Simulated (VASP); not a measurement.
The cell holds one TiSe$_{2}$ (1T layered) monolayer, with vacuum along c.

Consider the following.

```
CELL_PARAMETERS angstrom
      3.48110     0.00000     0.00000
     -1.74055     3.01472     0.00000
      0.00000     0.00000    18.67711
ATOMIC_POSITIONS crystal
  Se 0.66667 0.33333 0.41619
  Se 0.33333 0.66667 0.58381
  Ti 0.00000 0.00000 0.50000
```

All values below come from PBE GGA with D3 dispersion (Becke-Johnson damping), VASP's PBE PAW potentials (set 64) (plane waves; VASP). Numerical set-up: 400 eV cut-off, 18×18×1 Γ-centred mesh, first-order Methfessel-Paxton smearing of 0.10 eV, potentials Se Ti_sv.

Predict its energy to cut it from the bulk, per area, work function, band gap (on the k-mesh).

- energy to cut it from the bulk, per area = about 35 meV/Å² (a rough value)
- work function = 5.26 eV
- band gap (on the k-mesh) = none (metal, semimetal or under 0.01 eV)

The cell is a sheet with vacuum, built from undistorted TiSe2 (1T layered). It is too small to hold the charge-density wave that TiSe2 forms at low temperature, which can open a gap.
